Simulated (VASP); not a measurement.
# Sn2Ru (P6/mmm) in VASP: single point with r2SCAN

Aim: the single point of Sn2Ru with r2SCAN.

All numbers are computed with VASP 6.6.1; they aren't measurements. Logs are shortened: lines on timing, memory, paths and dates and some standing lists are left out, and cuts for length are marked.

**1. The cell of the first run**

It takes space group P6/mmm (No. 191, hexagonal). The conventional cell has a = 4.877 Å, b = 4.877 Å, c = 2.943 Å, α = 90.00°, β = 90.00°, γ = 120.00°. Sn (site symmetry -6m2) has 5 Sn at 2.82 to 2.94 Å and 6 Ru at 3.18 Å within 3.7 Å. Within 3.9 Å of Ru (site symmetry 6/mmm) lie 2 Ru at 2.94 Å and 12 Sn at 3.18 Å.

**2. Single point, r2SCAN**

POSCAR

```
Sn2Ru
1.0
    4.8770005045      0.0000000000      0.0000000000
   -2.4385002522      4.2236063312      0.0000000000
    0.0000000000      0.0000000000      2.9430185668
Sn Ru
2 1
Direct
    0.3333333333      0.6666666667      0.5000000000
    0.6666666667      0.3333333333      0.5000000000
    0.0000000000      0.0000000000      0.0000000000
```

INCAR.step1

```
PREC = Accurate
ENCUT = 550
ISMEAR = 0
SIGMA = 0.1
LREAL = F
LASPH = T
NELM = 120
NBANDS = 28
GGA = PE
ALGO = Normal
EDIFF = 1E-5
LWAVE = T
LCHARG = F
GGA_COMPAT = F
```

INCAR.step2

```
PREC = Accurate
ENCUT = 550
EDIFF = 1E-6
ISMEAR = 0
SIGMA = 0.1
LREAL = F
LASPH = T
NELM = 120
ALGO = Normal
ISIF = 2
LWAVE = F
LCHARG = T
METAGGA = R2SCAN
LMIXTAU = T
LELF = T
LVHAR = T
NBANDS = 28
ISTART = 1
GGA_COMPAT = F
```

KPOINTS

```
Automatic mesh
0
Gamma
  12 12 16
```

Potentials or basis: VASP PAW PBE potentials, release 64 (Sn_d, Ru_pv).

Launch:

```bash
cat potpaw_PBE.64/Sn_d/POTCAR potpaw_PBE.64/Ru_pv/POTCAR > POTCAR
cp INCAR.step1 INCAR
mpirun -np 1 vasp_std > vasp.out
cp INCAR.step2 INCAR
mpirun -np 1 vasp_std > vasp.out
```

OUTCAR:

```text
PREC = Accurate
   ENCUT = 550
   EDIFF = 1E-6
   ISMEAR = 0
   LREAL = F
   LASPH = T
   NELM = 120
   ISIF = 2
   METAGGA = R2SCAN
   ISTART = 1

 ion  position               nearest neighbor table
   1  0.333  0.667  0.500-   2 2.82   2 2.82   2 2.82   3 3.18   3 3.18   3 3.18   3 3.18   3 3.18
                             3 3.18
   2  0.667  0.333  0.500-   1 2.82   1 2.82   1 2.82   3 3.18   3 3.18   3 3.18   3 3.18   3 3.18
                             3 3.18
   3  0.000  0.000  0.000-   1 3.18   2 3.18   1 3.18   2 3.18   2 3.18   2 3.18   1 3.18   1 3.18
                             2 3.18   2 3.18   1 3.18   1 3.18

  LATTYP: Found a hexagonal cell.
 ALAT       =     4.8770005045
 C/A-ratio  =     0.6034484852

  Lattice vectors:

 A1 = (   4.8770005045,   0.0000000000,   0.0000000000)
 A2 = (  -2.4385002522,   4.2236063312,   0.0000000000)
 A3 = (   0.0000000000,   0.0000000000,   2.9430185668)

Analysis of symmetry for initial positions (statically):
=====================================================================
 Subroutine PRICEL returns:
 Original cell was already a primitive cell.

 Routine SETGRP: Setting up the symmetry group for a
 hexagonal supercell.

 Subroutine GETGRP returns: Found 24 space group operations
 (whereof 24 operations were pure point group operations)
 out of a pool of 24 trial point group operations.

The static configuration has the point symmetry D_6h.

Analysis of symmetry for dynamics (positions and initial velocities):
=====================================================================
 Subroutine PRICEL returns:
 Original cell was already a primitive cell.

 Routine SETGRP: Setting up the symmetry group for a
 hexagonal supercell.

 Subroutine GETGRP returns: Found 24 space group operations
 (whereof 24 operations were pure point group operations)
 out of a pool of 24 trial point group operations.

The dynamic configuration has the point symmetry D_6h.

 Subroutine INISYM returns: Found 24 space group operations
 (whereof 24 operations are pure point group operations),
 and found     1 'primitive' translations

----------------------------------------------------------------------------------------

                                     Primitive cell

  volume of cell :      60.6219

  direct lattice vectors                    reciprocal lattice vectors
     4.877000504  0.000000000  0.000000000     0.205044063  0.118382245  0.000000000
    -2.438500252  4.223606331  0.000000000     0.000000000  0.236764490  0.000000000
     0.000000000  0.000000000  2.943018567     0.000000000  0.000000000  0.339787187

  length of vectors
     4.877000504  4.877000505  2.943018567     0.236764490  0.236764490  0.339787187

  position of ions in fractional coordinates (direct lattice)
     0.333333333  0.666666667  0.500000000
     0.666666667  0.333333333  0.500000000
     0.000000000  0.000000000  0.000000000

  ion indices of the primitive-cell ions
   primitive index   ion index
                 1           1
                 2           2
                 3           3

----------------------------------------------------------------------------------------

 KPOINTS: Automatic mesh

Automatic generation of k-mesh.
 Grid dimensions read from file:
 generate k-points for:   12   12   16

 Generating k-lattice:

  Cartesian coordinates                     Fractional coordinates (reciprocal lattice)
     0.017087005  0.009865187  0.000000000     0.083333333 -0.000000000  0.000000000
     0.000000000  0.019730374  0.000000000     0.000000000  0.083333333  0.000000000
     0.000000000  0.000000000  0.021236699     0.000000000  0.000000000  0.062500000

  Length of vectors
     0.019730374  0.019730374  0.021236699

  Shift w.r.t. Gamma in fractional coordinates (k-lattice)
     0.000000000  0.000000000  0.000000000

 Subroutine IBZKPT returns following result:
 ===========================================

 Found    171 irreducible k-points:

 Following reciprocal coordinates:
            Coordinates               Weight
  0.000000  0.000000  0.000000      1.000000
  0.083333 -0.000000  0.000000      6.000000
  0.166667 -0.000000  0.000000      6.000000
  0.250000 -0.000000  0.000000      6.000000
  0.333333 -0.000000  0.000000      6.000000
  0.416667 -0.000000  0.000000      6.000000
[... 16 lines left out ...]
  0.250000 -0.000000  0.062500     12.000000
  0.333333 -0.000000  0.062500     12.000000
 [... further k-points ...]
   k-points           NKPTS =    171   k-points in BZ     NKDIM =    171   number of bands    NBANDS=     28
   number of dos      NEDOS =    301   number of ions     NIONS =      3
   total plane-waves  NPLWV =  38400
   dimension x,y,z NGX =    40 NGY =   40 NGZ =   24
   dimension x,y,z NGXF=    80 NGYF=   80 NGZF=   48
   ions per type =               2   1
   NGX,Y,Z   is equivalent  to a cutoff of  13.64, 13.64, 13.56 a.u.
   NGXF,Y,Z  is equivalent  to a cutoff of  27.27, 27.27, 27.11 a.u.
 SYSTEM =  unknown system
   PREC   = accura    normal or accurate (medium, high low for compatibility)
   ISTART =      1    job   : 0-new  1-cont  2-samecut
   ICHARG =      0    charge: 1-file 2-atom 10-const
   ISPIN  =      1    spin polarized calculation?
   LNONCOLLINEAR =      F non collinear calculations
   LSORBIT =      F    spin-orbit coupling
   LASPH  =      T    aspherical Exc in radial PAW
   ENCUT  =  550.0 eV  40.42 Ry    6.36 a.u.   9.33  9.33  5.63*2*pi/ulx,y,z
   NELM   =    120;   NELMIN=  2; NELMDL=  0     # of ELM steps
   EDIFF  = 0.1E-05   stopping-criterion for ELM
   LREAL  =      F    real-space projection
   EDIFFG = 0.1E-04   stopping-criterion for IOM
   NSW    =      0    number of steps for IOM
   IBRION =     -1    ionic relax: 0-MD 1-quasi-New 2-CG
   NFREE  =      0    steps in history (QN), initial steepest desc. (CG)
   ISIF   =      2    stress and relaxation
   ISYM   =      2    0-nonsym 1-usesym 2-fastsym
   POTIM  = 0.5000    time-step for ionic-motion
   TEBEG  =    0.0;   TEEND  =   0.0 temperature during run
   PSTRESS=    0.0 pullay stress
   NELECT =      42.0000    total number of electrons
   NUPDOWN=      -1.0000    fix difference up-down
   EMIN   =  10.00;   EMAX   =-10.00  energy-range for DOS
   EFERMI =   0.00;   METHOD = LEGACY
   ISMEAR =     0;   SIGMA  =   0.10  broadening in eV -4-tet -1-fermi 0-gaus
   EFERMI_NEDOS =   21; number of points for ismear=-14 and -15
   IALGO  =     38    algorithm
   IMIX   =      4    mixing-type and parameters
     AMIX     =   0.40;   BMIX     =  1.00
     AMIX_MAG =   1.60;   BMIX_MAG =  1.00
  volume/ion in A,a.u.               =      20.21       136.37
  Fermi-wavevector in a.u.,A,eV,Ry     =   1.448599  2.737455 28.550997  2.098439
  Thomas-Fermi vector in A             =   2.566422
   LORBIT       =      0    0 simple, 1 ext, 2 COOP (PROOUT), +10 PAW based schemes
   METAGGA = R2SCAN    functional components
   LHFCALC =     F    Hartree Fock is set to
   AEXX    =    0.0000 exact exchange contribution
   IVDW    =     0    specifies the selected vdW correction
   LEPSILON=     F    determine dielectric tensor
   LRPA    =     F    only Hartree local field effects (RPA)
 non-spin polarized calculation
 Gauss-broadening in eV      SIGMA  =   0.10
  energy-cutoff  :      550.00
  volume of cell :       60.62
 maximum number of plane-waves:      1798
 NGX is ok and might be reduce to    40
   NGX = 19   NGY = 19   NGZ = 11

 number of electron      41.9999991 magnetization

 Free energy of the ion-electron system (eV)
  ---------------------------------------------------
  ext. energy  EPLUGINS =         0.00000000
  ---------------------------------------------------
  free energy    TOTEN  =       -72.55700943 eV

  energy without entropy =      -72.54145820  energy(sigma->0) =      -72.54923382

 E-fermi :  10.5050     XC(G=0): -12.8335

 val. band max:       10.4996841182   @ k =   0.1667   0.0833   0.3125
 cond. band min:      10.5227494479   @ k =   0.3333  -0.0000   0.3125
 fundamental gap:      0.0230653297
 Fermi energy:        10.5049696617

 k-point     1 :       0.0000    0.0000    0.0000
  band No.  band energies     occupation
      1     -32.8069      2.00000
      2     -32.8069      2.00000
      3     -32.6497      2.00000
      4     -12.4779      2.00000
      5     -12.2107      2.00000
      6     -12.1843      2.00000
[... 20 lines left out ...]
     27      20.9493      0.00000
     28      20.9984      0.00000

 k-point     2 :       0.0833   -0.0000    0.0000
  band No.  band energies     occupation
      1     -32.8069      2.00000
      2     -32.8069      2.00000
      3     -32.6497      2.00000
      4     -12.4760      2.00000
      5     -12.2371      2.00000
      6     -12.1983      2.00000
[... 20 lines left out ...]
     27      20.9473      0.00000
     28      20.9617      0.00000

 k-point     3 :       0.1667   -0.0000    0.0000
  band No.  band energies     occupation
      1     -32.8071      2.00000
      2     -32.8069      2.00000
      3     -32.6497      2.00000
      4     -12.4702      2.00000
      5     -12.2776      2.00000
      6     -12.2294      2.00000
[... 20 lines left out ...]
     27      20.7953      0.00000
     28      20.9501      0.00000

 k-point     4 :       0.2500   -0.0000    0.0000
  band No.  band energies     occupation
      1     -32.8073      2.00000
      2     -32.8070      2.00000
      3     -32.6497      2.00000
      4     -12.4611      2.00000
      5     -12.3185      2.00000
      6     -12.2628      2.00000
[... 20 lines left out ...]
     27      20.2518      0.00000
     28      21.2419      0.00000

 k-point     5 :       0.3333   -0.0000    0.0000
  band No.  band energies     occupation
      1     -32.8075      2.00000
      2     -32.8070      2.00000
      3     -32.6497      2.00000
      4     -12.4488      2.00000
      5     -12.3555      2.00000
      6     -12.2904      2.00000
[... 20 lines left out ...]
     27      19.1401      0.00000
     28      19.9928      0.00000

 k-point     6 :       0.4167   -0.0000    0.0000
  band No.  band energies     occupation
      1     -32.8077      2.00000
      2     -32.8070      2.00000
      3     -32.6497      2.00000
      4     -12.4336      2.00000
      5     -12.3863      2.00000
      6     -12.3082      2.00000
[... 463 lines left out ...]
      5     -12.2249      2.00000
      6     -12.1975      2.00000
[... 20 lines left out ...]
     27      20.9499      0.00000
     28      21.7723      0.00000

 k-point    22 :       0.1667   -0.0000    0.0625
  band No.  band energies     occupation
      1     -32.8062      2.00000
      2     -32.8060      2.00000
      3     -32.6589      2.00000
      4     -12.4533      2.00000
      5     -12.2669      2.00000
      6     -12.2286      2.00000
[... 20 lines left out ...]
     27      20.9499      0.00000
     28      21.0322      0.00000

 k-point    23 :       0.2500   -0.0000    0.0625
  band No.  band energies     occupation
      1     -32.8064      2.00000
      2     -32.8060      2.00000
      3     -32.6589      2.00000
      4     -12.4447      2.00000
      5     -12.3080      2.00000
      6     -12.2619      2.00000
[... 20 lines left out ...]
     27      20.2353      0.00000
     28      20.7844      0.00000

 k-point    24 :       0.3333   -0.0000    0.0625
  band No.  band energies     occupation
      1     -32.8066      2.00000
      2     -32.8061      2.00000
      3     -32.6589      2.00000
      4     -12.4331      2.00000
      5     -12.3447      2.00000
      6     -12.2894      2.00000
[... 20 lines left out ...]
     27      19.2762      0.00000
     28      19.6038      0.00000

 [... further k-points ...]

------------------------ aborting loop because EDIFF is reached ----------------------------------------

  FORCE on cell =-STRESS in cart. coord.  units (eV):
  Direction    XX          YY          ZZ          XY          YZ          ZX
  --------------------------------------------------------------------------------------
  -------------------------------------------------------------------------------------
  Total        0.0890326      0.0890326      0.0489125      0.0000000      0.0000000      0.0000000
  in kB        2.3530464      2.3530464      1.2927114      0.0000000      0.0000000      0.0000000
  external PRESSURE =       1.9996014 kB  Pullay stress =       0.0000000 kB

 VOLUME and BASIS-vectors are now :
 -----------------------------------------------------------------------------
  energy-cutoff  :      550.00
  volume of cell :       60.62
      direct lattice vectors                 reciprocal lattice vectors
     4.877000504  0.000000000  0.000000000     0.205044063  0.118382245  0.000000000
    -2.438500252  4.223606331  0.000000000     0.000000000  0.236764490  0.000000000
     0.000000000  0.000000000  2.943018567     0.000000000  0.000000000  0.339787187

 POSITION                                       TOTAL-FORCE (eV/Angst)
 -----------------------------------------------------------------------------------
     -0.00000      2.81574      1.47151        -0.000000      0.000000     -0.000000
      2.43850      1.40787      1.47151         0.000000     -0.000000      0.000000
      0.00000      0.00000      0.00000         0.000000      0.000000      0.000000
 -----------------------------------------------------------------------------------
    total drift:                               -0.000000      0.000000      0.000000

  FREE ENERGIE OF THE ION-ELECTRON SYSTEM (eV)
  ---------------------------------------------------
  free  energy   TOTEN  =       -72.5570094330 eV

  energy  without entropy=      -72.5414581984  energy(sigma->0) =      -72.54923382
```

Wall time 15 min (1 thread of Intel Xeon Platinum 8488C (Sapphire Rapids), shared host); peak memory 0.4 GiB.

Results:

* Free energy: -72.5570 eV
* Pressure: 0.2 GPa
* Band gap on the k mesh: zero (bands 21 and 22 overlap by 1.73 eV)

Stress tensor (GPa, compression positive):
```
0.24 0.00 0.00
0.00 0.24 0.00
0.00 0.00 0.13
```

Caveat: the PAW data sets were made with another functional, which shifts forces and pressure a little; spin-orbit coupling is left out, which moves the levels of the heavy elements.
